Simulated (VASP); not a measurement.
Level of theory: PBEsol GGA, VASP's PBE PAW potentials (set 64) (plane waves; VASP 6.6.1).

The input files of a VASP run:

POSCAR:
```
GaN
4.4953310
  0.0000000000   0.5000000520   0.5000000520
  0.5000000520   0.0000000000   0.5000000520
  0.5000000520   0.5000000520   0.0000000000
Ga N
1 1
Cart
  0.0000000000   0.0000000000   0.0000000000
  0.2500000260   0.2500000260   0.2611226774
```

KPOINTS:
```
Automatic mesh
0
Gamma
10 10 10
0 0 0
```

### INCAR
```
! general
SYSTEM  = GaN
PREC    = Accurate
ENCUT   = 600
LREAL   = .False.   ! projection in real space or not
LASPH   = .True.   ! aspherical one-centre terms

! electronic loop
EDIFF   = 1E-7   ! SCF stop (eV)
NELM    = 100   ! most electronic steps
ALGO    = Normal   ! blocked Davidson
LMAXMIX = 4

! smearing
ISMEAR  = 0   ! Gaussian
SIGMA   = 0.05   ! width (eV)

! functional
GGA     = PS   ! PBEsol

! ions
ISIF    = 2   ! forces and stress, cell fixed

! output
LWAVE   = .False.
LCHARG  = .False.
```

POTCAR, in this order: Ga_d N (PBE.64 set). Program: vasp_std.

What VASP printed:

OSZICAR:
```
       N       E                     dE             d eps       ncg     rms          rms(c)
DAV:   1     0.948391874358E+02    0.94839E+02   -0.10593E+04  4760   0.269E+03
DAV:   2    -0.669352906696E+01   -0.10153E+03   -0.95108E+02  4936   0.389E+02
DAV:   3    -0.147805653049E+02   -0.80870E+01   -0.80321E+01  5036   0.967E+01
DAV:   4    -0.149330025914E+02   -0.15244E+00   -0.15224E+00  5238   0.140E+01
DAV:   5    -0.149351864155E+02   -0.21838E-02   -0.21837E-02  5007   0.154E+00    0.723E+00
DAV:   6    -0.131386290921E+02    0.17966E+01   -0.52058E+00  6864   0.493E+01    0.263E+00
DAV:   7    -0.131300301463E+02    0.85989E-02   -0.31988E-01  4456   0.732E+00    0.170E+00
DAV:   8    -0.131130696217E+02    0.16961E-01   -0.64012E-02  5356   0.374E+00    0.694E-01
DAV:   9    -0.131089052719E+02    0.41643E-02   -0.18520E-02  6861   0.334E+00    0.163E-01
DAV:  10    -0.131090149298E+02   -0.10966E-03   -0.14849E-03  5165   0.642E-01    0.653E-02
DAV:  11    -0.131089888928E+02    0.26037E-04   -0.15717E-04  6626   0.242E-01    0.969E-03
DAV:  12    -0.131089907758E+02   -0.18829E-05   -0.12484E-05  5109   0.523E-02    0.339E-03
DAV:  13    -0.131089906814E+02    0.94401E-07   -0.56983E-07  5132   0.787E-03
   1 F= -.13108991E+02 E0= -.13108991E+02  d E =-.147706E-12
```

**OUTCAR**
```
------------------------ aborting loop because EDIFF is reached ----------------------------------------
  FORCE on cell =-STRESS in cart. coord.  units (eV):
  Direction    XX          YY          ZZ          XY          YZ          ZX
  --------------------------------------------------------------------------------------
  Total        0.0434001      0.0434001     -0.0048088     -0.4152694      0.0000000      0.0000000
  in kB        3.0617965      3.0617965     -0.3392535    -29.2964729      0.0000000      0.0000000
  external PRESSURE =       1.9281131 kB  Pullay stress =       0.0000000 kB
  volume of cell :       22.71
      direct lattice vectors                 reciprocal lattice vectors
     0.000000000  2.247665734  2.247665734    -0.222453006  0.222453006  0.222453006
     2.247665734  0.000000000  2.247665734     0.222453006 -0.222453006  0.222453006
     2.247665734  2.247665734  0.000000000     0.222453006  0.222453006 -0.222453006
 POSITION                                       TOTAL-FORCE (eV/Angst)
 -----------------------------------------------------------------------------------
      0.00000      0.00000      0.00000         0.000000      0.000000      0.610455
      1.12383      1.12383      1.17383         0.000000      0.000000     -0.610455
 -----------------------------------------------------------------------------------
    total drift:                               -0.000001     -0.000001      0.000110
  FREE ENERGIE OF THE ION-ELECTRON SYSTEM (eV)
  ---------------------------------------------------
  free  energy   TOTEN  =       -13.1089906814 eV

  energy  without entropy=      -13.1089906814  energy(sigma->0) =      -13.10899068
```
(Selected blocks of OUTCAR.)

The compound is GaN in the zinc blende structure, a metastable form; wurtzite is the usual one. This cell was strained or had an atom moved on purpose.
